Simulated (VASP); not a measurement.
# TePd (wurtzite type) (P6_3mc) in VASP: a series of runs

Runs on TePd (wurtzite type). Level: PBE. Tasks: single point, relaxation of cell and atoms.

Everything below comes from runs of VASP 6.6.1. Logs are shortened: lines on timing, memory, paths and dates and some standing lists are left out, and cuts for length are marked.

## 1. The cell of the first run

The structure is hexagonal, space group P6_3mc (No. 186). Conventional cell: a = 4.357 Å, b = 4.357 Å, c = 6.765 Å, α = 90.00°, β = 90.00°, γ = 120.00°. Pd (site symmetry 3m) has 4 Te at 2.61 to 2.63 Å within 3.4 Å. Te (site symmetry 3m) has 4 Pd at 2.61 to 2.63 Å within 3.4 Å.

## 2. Single point, PBE, non-collinear spin, zero start, spin-orbit coupling

INCAR

```
PREC = Accurate ; ENCUT = 520
EDIFF = 1E-6 ; ISMEAR = -1
SIGMA = 0.08 ; LREAL = False
LASPH = True ; NELM = 150
ALGO = Normal ; ISIF = 2
LWAVE = False ; LCHARG = False
MAGMOM = 0 0 0 0 0 0 0 0 0 0 0 0 ; LORBIT = 11
LSORBIT = True ; GGA_COMPAT = False
LORBMOM = True ; LMAXMIX = 4
GGA = PE ; NBANDS = 46
```

KPOINTS

```
Automatic mesh
0
Gamma
  9 9 5
```

POSCAR

```
TePd
1.0
    4.3574221678      0.0000000000      0.0000000000
   -2.1787110839      3.7736382923      0.0000000000
    0.0000000000      0.0000000000      6.7646656760
Pd Te
2 2
Direct
    0.3333333333      0.6666666667     -0.0051290825
    0.6666666667      0.3333333333      0.4948709175
    0.3333333333      0.6666666667      0.3811290825
    0.6666666667      0.3333333333      0.8811290825
```

Potentials or basis: VASP PAW PBE potentials, release 64 (Pd, Te).

Run with:

```bash
$ cat potpaw_PBE.64/Pd/POTCAR potpaw_PBE.64/Te/POTCAR > POTCAR
$ mpirun -np 1 vasp_ncl > vasp.out
```

OUTCAR:

```text
PREC = Accurate
   ENCUT = 520
   EDIFF = 1E-6
   ISMEAR = -1
   LREAL = False
   LASPH = True
   NELM = 150
   ISIF = 2
   LORBIT = 11
   LSORBIT = True
   GGA = PE

 ion  position               nearest neighbor table
   1  0.333  0.667  0.995-   3 2.61   4 2.63   4 2.63   4 2.63
   2  0.667  0.333  0.495-   4 2.61   3 2.63   3 2.63   3 2.63
   3  0.333  0.667  0.381-   1 2.61   2 2.63   2 2.63   2 2.63
   4  0.667  0.333  0.881-   2 2.61   1 2.63   1 2.63   1 2.63

  LATTYP: Found a hexagonal cell.
 ALAT       =     4.3574221678
 C/A-ratio  =     1.5524467025

  Lattice vectors:

 A1 = (   4.3574221678,   0.0000000000,   0.0000000000)
 A2 = (  -2.1787110839,   3.7736382923,   0.0000000000)
 A3 = (   0.0000000000,   0.0000000000,   6.7646656760)

Analysis of symmetry for initial positions (statically):
=====================================================================
 Subroutine PRICEL returns:
 Original cell was already a primitive cell.

 Routine SETGRP: Setting up the symmetry group for a
 hexagonal supercell.

 Subroutine GETGRP returns: Found 12 space group operations
 (whereof  6 operations were pure point group operations)
 out of a pool of 24 trial point group operations.

The static configuration has the point symmetry C_3v.
 The point group associated with its full space group is C_6v.

Analysis of symmetry for dynamics (positions and initial velocities):
=====================================================================
 Subroutine PRICEL returns:
 Original cell was already a primitive cell.

 Routine SETGRP: Setting up the symmetry group for a
 hexagonal supercell.

 Subroutine GETGRP returns: Found 12 space group operations
 (whereof  6 operations were pure point group operations)
 out of a pool of 24 trial point group operations.

The dynamic configuration has the point symmetry C_3v.
 The point group associated with its full space group is C_6v.

Analysis of structural, dynamic, and magnetic symmetry:
=====================================================================
 Subroutine PRICEL returns:
 Original cell was already a primitive cell.

 Routine SETGRP: Setting up the symmetry group for a
 hexagonal supercell.

 Subroutine GETGRP returns: Found 12 space group operations
 (whereof  6 operations were pure point group operations)
 out of a pool of 24 trial point group operations.

The overall configuration has the point symmetry C_3v.
 The point group associated with its full space group is C_6v.

 Subroutine INISYM returns: Found 12 space group operations
 (whereof  6 operations are pure point group operations),
 and found     1 'primitive' translations

----------------------------------------------------------------------------------------

                                     Primitive cell

  volume of cell :     111.2337

  direct lattice vectors                    reciprocal lattice vectors
     4.357422168  0.000000000  0.000000000     0.229493485  0.132498125  0.000000000
    -2.178711084  3.773638292  0.000000000     0.000000000  0.264996251  0.000000000
     0.000000000  0.000000000  6.764665676     0.000000000  0.000000000  0.147826966

  length of vectors
     4.357422168  4.357422168  6.764665676     0.264996251  0.264996251  0.147826966

  position of ions in fractional coordinates (direct lattice)
     0.333333333  0.666666667  0.994870918
     0.666666667  0.333333333  0.494870918
     0.333333333  0.666666667  0.381129083
     0.666666667  0.333333333  0.881129083

  ion indices of the primitive-cell ions
   primitive index   ion index
                 1           1
                 2           2
                 3           3
                 4           4

----------------------------------------------------------------------------------------

 KPOINTS: Automatic mesh

Automatic generation of k-mesh.
 Grid dimensions read from file:
 generate k-points for:    9    9    5

 Generating k-lattice:

  Cartesian coordinates                     Fractional coordinates (reciprocal lattice)
     0.025499276  0.014722014  0.000000000     0.111111111 -0.000000000  0.000000000
     0.000000000  0.029444028  0.000000000     0.000000000  0.111111111  0.000000000
     0.000000000  0.000000000  0.029565393     0.000000000  0.000000000  0.200000000

  Length of vectors
     0.029444028  0.029444028  0.029565393

  Shift w.r.t. Gamma in fractional coordinates (k-lattice)
     0.000000000  0.000000000  0.000000000

 Subroutine IBZKPT returns following result:
 ===========================================

 Found     60 irreducible k-points:

 Following reciprocal coordinates:
[... 57 lines left out ...]
   EMIN   =  10.00;   EMAX   =-10.00  energy-range for DOS
   EFERMI =   0.00;   METHOD = LEGACY
   ISMEAR =    -1;   SIGMA  =   0.08  broadening in eV -4-tet -1-fermi 0-gaus
   EFERMI_NEDOS =   21; number of points for ismear=-14 and -15
   IALGO  =     38    algorithm
   IMIX   =      4    mixing-type and parameters
     AMIX     =   0.40;   BMIX     =  1.00
     AMIX_MAG =   1.60;   BMIX_MAG =  1.00
  volume/ion in A,a.u.               =      27.81       187.66
  Fermi-wavevector in a.u.,A,eV,Ry     =   1.080719  2.042263 15.890970  1.167953
  Thomas-Fermi vector in A             =   2.216717
   LORBIT       =     11    0 simple, 1 ext, 2 COOP (PROOUT), +10 PAW based schemes
   GGA     = PE    functional components
   LHFCALC =     F    Hartree Fock is set to
   AEXX    =    0.0000 exact exchange contribution
   IVDW    =     0    specifies the selected vdW correction
   LEPSILON=     F    determine dielectric tensor
   LRPA    =     F    only Hartree local field effects (RPA)
  energy-cutoff  :      520.00
  volume of cell :      111.23
 maximum number of plane-waves:      6016
   NGX = 17   NGY = 17   NGZ = 25

 number of electron      32.0000005 magnetization      -0.0000000      0.0000000      0.0000000

 number of electron      32.0000005 magnetization       0.0000000      0.0000000      0.0000000

 number of electron      32.0000005 magnetization      -0.0000000      0.0000000     -0.0000000

 Free energy of the ion-electron system (eV)
  ---------------------------------------------------
  ext. energy  EPLUGINS =         0.00000000
  ---------------------------------------------------
  free energy    TOTEN  =       -17.59256110 eV

  energy without entropy =      -17.52018484  energy(sigma->0) =      -17.55637297

 E-fermi :   5.5435     XC(G=0):  -9.5353

 val. band max:        5.5348565898   @ k =  -0.2222   0.0000  -0.2000
 cond. band min:       5.5509806609   @ k =   0.1111   0.0000   0.0000
 fundamental gap:      0.0161240710
 Fermi energy:         5.5434758818

 k-point     1 :       0.0000    0.0000    0.0000
  band No.  band energies     occupation
      1      -6.5694      1.00000
      2      -6.5694      1.00000
      3      -5.7773      1.00000
      4      -5.7773      1.00000
      5       0.8949      1.00000
      6       0.8949      1.00000
[... 1117 lines left out ...]
     43      11.5886      0.00000
     44      11.5966      0.00000

 [... further k-points ...]

 [bands above 44 left out]

------------------------ aborting loop because EDIFF is reached ----------------------------------------

  FORCE on cell =-STRESS in cart. coord.  units (eV):
  Direction    XX          YY          ZZ          XY          YZ          ZX
  --------------------------------------------------------------------------------------
  -------------------------------------------------------------------------------------
  Total       -0.0200799     -0.0200799      0.0004692      0.0000000      0.0000000      0.0000000
  in kB       -0.2892244     -0.2892244      0.0067580      0.0000000      0.0000000      0.0000000
  external PRESSURE =      -0.1905636 kB  Pullay stress =       0.0000000 kB

 VOLUME and BASIS-vectors are now :
 -----------------------------------------------------------------------------
  energy-cutoff  :      520.00
  volume of cell :      111.23
      direct lattice vectors                 reciprocal lattice vectors
     4.357422168  0.000000000  0.000000000     0.229493485  0.132498125  0.000000000
    -2.178711084  3.773638292  0.000000000     0.000000000  0.264996251  0.000000000
     0.000000000  0.000000000  6.764665676     0.000000000  0.000000000  0.147826966

 POSITION                                       TOTAL-FORCE (eV/Angst)
 -----------------------------------------------------------------------------------
     -0.00000      2.51576      6.72997        -0.000000      0.000000     -0.000740
      2.17871      1.25788      3.34764         0.000000     -0.000000     -0.000740
     -0.00000      2.51576      2.57821        -0.000000      0.000000      0.000740
      2.17871      1.25788      5.96054         0.000000     -0.000000      0.000740
 -----------------------------------------------------------------------------------
    total drift:                               -0.000000      0.000000     -0.000565

  FREE ENERGIE OF THE ION-ELECTRON SYSTEM (eV)
  ---------------------------------------------------
  free  energy   TOTEN  =       -17.5925611008 eV

  energy  without entropy=      -17.5201848419  energy(sigma->0) =      -17.55637297

 orbital moment (x)

 # of ion     p       d       tot
 ----------------------------------------
  1        -0.000   0.000   0.000
  2         0.000   0.000   0.000
  3        -0.000  -0.000  -0.000
  4        -0.000   0.000   0.000
 ----------------------------------------
           -0.000   0.000   0.000

 orbital moment (y)

 # of ion     p       d       tot
 ----------------------------------------
  1         0.000   0.000   0.000
  2        -0.000   0.000   0.000
  3         0.000   0.000   0.000
  4        -0.000  -0.000  -0.000
 ----------------------------------------
           -0.000   0.000   0.000

 orbital moment (z)

 # of ion     p       d       tot
 ----------------------------------------
  1         0.000   0.000   0.000
  2         0.000   0.000   0.000
  3         0.000   0.000   0.000
  4         0.000   0.000   0.000
 ----------------------------------------
            0.000   0.000   0.000

 Spin-Orbit-Coupling matrix elements

 Ion:    1  E_soc:     -0.0602287
 l=   1
     0.0000000    -0.0023368    -0.0023935
    -0.0023368     0.0000000    -0.0023368
    -0.0023935    -0.0023368     0.0000000
 l=   2
     0.0000000    -0.0016044     0.0000000    -0.0016044    -0.0057084
    -0.0016044     0.0000000    -0.0045927    -0.0017360    -0.0016044
     0.0000000    -0.0045927     0.0000000    -0.0045927     0.0000000
    -0.0016044    -0.0017360    -0.0045927     0.0000000    -0.0016044
    -0.0057084    -0.0016044     0.0000000    -0.0016044     0.0000000
 l=   3
     0.0000000     0.0000000     0.0000000     0.0000000     0.0000000     0.0000000     0.0000000
     0.0000000     0.0000000     0.0000000     0.0000000     0.0000000     0.0000000     0.0000000
     0.0000000     0.0000000     0.0000000     0.0000000     0.0000000     0.0000000     0.0000000
     0.0000000     0.0000000     0.0000000     0.0000000     0.0000000     0.0000000     0.0000000
[... 49 lines left out ...]
 l=   2
     0.0000000    -0.0000510     0.0000000    -0.0000510    -0.0002600
    -0.0000510     0.0000000    -0.0001861    -0.0000339    -0.0000510
     0.0000000    -0.0001861     0.0000000    -0.0001861     0.0000000
    -0.0000510    -0.0000339    -0.0001861     0.0000000    -0.0000510
    -0.0002600    -0.0000510     0.0000000    -0.0000510     0.0000000
 l=   3
     0.0000000     0.0000000     0.0000000     0.0000000     0.0000000     0.0000000     0.0000000
     0.0000000     0.0000000     0.0000000     0.0000000     0.0000000     0.0000000     0.0000000
     0.0000000     0.0000000     0.0000000     0.0000000     0.0000000     0.0000000     0.0000000
     0.0000000     0.0000000     0.0000000     0.0000000     0.0000000     0.0000000     0.0000000
     0.0000000     0.0000000     0.0000000     0.0000000     0.0000000     0.0000000     0.0000000
     0.0000000     0.0000000     0.0000000     0.0000000     0.0000000     0.0000000     0.0000000
     0.0000000     0.0000000     0.0000000     0.0000000     0.0000000     0.0000000     0.0000000

 total charge

# of ion       s       p       d       tot
------------------------------------------
    1        0.477   0.420   8.568   9.465
    2        0.477   0.420   8.568   9.465
    3        1.373   1.882   0.076   3.330
    4        1.373   1.882   0.076   3.330
--------------------------------------------------
tot          3.700   4.603  17.287  25.590

 magnetization (x)

# of ion       s       p       d       tot
------------------------------------------
    1       -0.000   0.000   0.000  -0.000
    2        0.000   0.000  -0.000   0.000
    3        0.000   0.000  -0.000   0.000
    4        0.000  -0.000  -0.000  -0.000
--------------------------------------------------
tot          0.000   0.000  -0.000  -0.000

 magnetization (y)

# of ion       s       p       d       tot
------------------------------------------
    1        0.000   0.000  -0.000   0.000
    2        0.000   0.000   0.000   0.000
    3        0.000   0.000  -0.000  -0.000
    4        0.000  -0.000   0.000  -0.000
--------------------------------------------------
tot          0.000  -0.000  -0.000  -0.000

 magnetization (z)

# of ion       s       p       d       tot
------------------------------------------
    1        0.000   0.000  -0.000   0.000
    2        0.000   0.000   0.000   0.000
    3       -0.000   0.000  -0.000   0.000
    4       -0.000  -0.000  -0.000  -0.000
--------------------------------------------------
tot          0.000   0.000  -0.000   0.000
```

Run time: 4.5 min. Hardware: 1 thread of Intel Xeon 6975P-C (Granite Rapids), shared host; peak memory 0.69 GiB.

What came out:

| Property | Result |
| --- | --- |
| Free energy | -17.5926 eV |
| Pressure | 0.0 GPa |
| Net moment | 0.00 μB per cell |
| Valence electrons inside the program's atomic spheres | Pd 9.46; Te 3.33 |

Moments on the atoms (μB; x, y, z):
```
Pd  0.00 0.00 0.00
Pd  0.00 0.00 0.00
Te  0.00 0.00 0.00
Te  0.00 0.00 0.00
```

## 3. Single point, PBE

INCAR

```
ALGO = Normal
EDIFF = 1E-6
ENCUT = 520
GGA = PE
ISIF = 2
ISMEAR = -1
LASPH = True
LCHARG = False
LREAL = False
LWAVE = False
NBANDS = 24
NELM = 100
PREC = Accurate
SIGMA = 0.08
```

KPOINTS

```
k-points
0
Gamma
  9 9 5
```

POSCAR is that of step 2.

Potentials or basis: VASP PAW PBE potentials, release 64 (Pd, Te).

Run with:

```bash
$ cat potpaw_PBE.64/Pd/POTCAR potpaw_PBE.64/Te/POTCAR > POTCAR
$ mpirun -np 1 vasp_std > vasp.out
```

It took 28 s on 1 thread of Intel Xeon 6975P-C (Granite Rapids), shared host; peak memory 0.26 GiB.

It converged, with:

| Property | Result |
| --- | --- |
| Free energy | -17.3222 eV |
| Pressure | -0.1 GPa |
| Band gap on the k mesh | zero (bands 16 and 17 overlap by 2.41 eV) |

Forces in eV/Å, atoms in the order of the input:
```
Pd   0.000  0.000  0.003
Pd   0.000  0.000  0.003
Te   0.000  0.000 -0.003
Te   0.000  0.000 -0.003
```

Levels at points of the mesh, in eV from the Fermi level:
```csv
k point,band 12,band 13,band 14,band 15,band 16,band 17,band 18,band 19,band 20,band 21
"(0.00, 0.00, 0.00)",-2.55,-2.29,0.62,0.62,1.75,2.02,2.02,2.81,3.21,5.85
```

Caveat: spin-orbit coupling is left out, which moves the levels of the heavy elements.

## 4. Relaxation of cell and atoms, PBE

This run uses another cell than the first one, of 30.75 Å³/atom.

INCAR

```
SYSTEM = TePd
PREC = Accurate
ENCUT = 600
EDIFF = 1E-7
ISMEAR = -1
SIGMA = 0.08
LREAL = .FALSE.
LASPH = .TRUE.
NELM = 100
ALGO = Normal
ISIF = 3
LWAVE = .FALSE.
LCHARG = .FALSE.
GGA = PE
IBRION = 2
NSW = 100
EDIFFG = -0.005
```

KPOINTS

```
regular mesh
0
G
  9 9 5
  0 0 0
```

POSCAR

```
TePd
1.0
    4.4331101695      0.0000000000      0.0000000000
   -2.2165550848      3.8391860246      0.0000000000
    0.0000000000      0.0000000000      7.2259695763
Pd Te
2 2
Direct
    0.3333333333      0.6666666667      0.0000000000
    0.6666666667      0.3333333333      0.5000000000
    0.3333333333      0.6666666667      0.3760000000
    0.6666666667      0.3333333333      0.8760000000
```

Run with:

```bash
$ cat potpaw_PBE.64/Pd/POTCAR potpaw_PBE.64/Te/POTCAR > POTCAR
$ mpirun -np 1 vasp_std > vasp.out
```

Run time: 7.9 min. Hardware: 1 thread of Intel Xeon 6975P-C (Granite Rapids), shared host; peak memory 0.36 GiB.

It converged, with:

```
Free energy                           : -17.3240 eV
Relaxed volume                        : 27.75 Å³/atom
Relaxed cell                          : a = 4.355 Å, b = 4.355 Å, c = 6.759 Å, α = 90.00°, β = 90.00°, γ = 120.00°
Space group after relaxing (to 0.1 Å) : P6_3mc (No. 186)
Energy gained by relaxing             : 54.5 meV/atom
Ionic steps                           : 20
Pressure after relaxing               : 0.0 GPa
Band gap on the k mesh                : zero (bands 16 and 17 overlap by 2.42 eV)
```

Step by step:
```tsv
step	energy change (eV)	largest force (eV/Å)	pressure (GPa)	volume (Å³)
1	0.0000	0.0470	-5.18	122.98
2	-0.1598	0.0376	3.53	106.12
3	-0.2129	0.0028	0.00	111.20
4	-0.2128	0.0014	0.14	110.97
5	-0.2132	0.0256	-0.08	111.34
6	-0.2132	0.0272	-0.09	111.36
7	-0.2136	0.0386	-0.05	111.30
8	-0.2143	0.0744	0.06	111.10
9	-0.2135	0.1524	0.31	110.70
10	-0.2144	0.0935	0.12	111.01
11	-0.2145	0.0929	0.12	111.00
12	-0.2148	0.0909	0.12	111.00
13	-0.2155	0.0871	0.12	110.99
14	-0.2165	0.0805	0.11	110.96
15	-0.2172	0.0711	0.09	110.89
16	-0.2180	0.0253	0.00	111.02
17	-0.2181	0.0021	-0.05	111.10
18	-0.2181	0.0013	-0.05	111.09
19	-0.2181	0.0027	-0.05	111.08
20	-0.2181	0.0005	0.00	111.01
```

Final structure:
```
Pd Te
1.0
     4.35472    0.00000    0.00000
    -2.17736    3.77130    0.00000
     0.00000    0.00000    6.75930
Pd Te
2 2
Cartesian
  0.0000 2.5142 6.7246
  2.1774 1.2571 3.3450
  0.0000 2.5142 2.5762
  2.1774 1.2571 5.9558
```

Levels at points of the mesh, in eV from the Fermi level:
| k point | band 12 | band 13 | band 14 | band 15 | band 16 | band 17 | band 18 | band 19 | band 20 |
| --- | --- | --- | --- | --- | --- | --- | --- | --- | --- |
| (0.00, 0.00, 0.00) | -2.55 | -2.30 | 0.62 | 0.62 | 1.75 | 2.03 | 2.03 | 2.82 | 3.22 |

Caveat: spin-orbit coupling is left out, which moves the levels of the heavy elements.

## 5. Overview

```tsv
task	spin	cell	cutoff (eV)	gap on the mesh (eV)	pressure (GPa)
single point	non-collinear, zero start, SOC	a = 4.357, b = 4.357, c = 6.765 Å, angles 90.0, 90.0, 120.0°, 4 atoms, atomic positions A	520	-	0.0
single point	off	a = 4.357, b = 4.357, c = 6.765 Å, angles 90.0, 90.0, 120.0°, 4 atoms, atomic positions A	520	none	-0.1
relaxation of cell and atoms	off	relaxed from a = 4.433, b = 4.433, c = 7.226 Å, angles 90.0, 90.0, 120.0°, 4 atoms, atomic positions B	600	none	0.0
```

Alike in all rows: level PBE; potentials or basis VASP PAW PBE potentials, release 64 (Pd, Te); k mesh 9 × 9 × 5; smearing fermi-dirac 0.08 eV.

Caveats: spin-orbit coupling is left out, which moves the levels of the heavy elements (at least some runs).

Absolute energies hang on the potentials; compare differences alone.
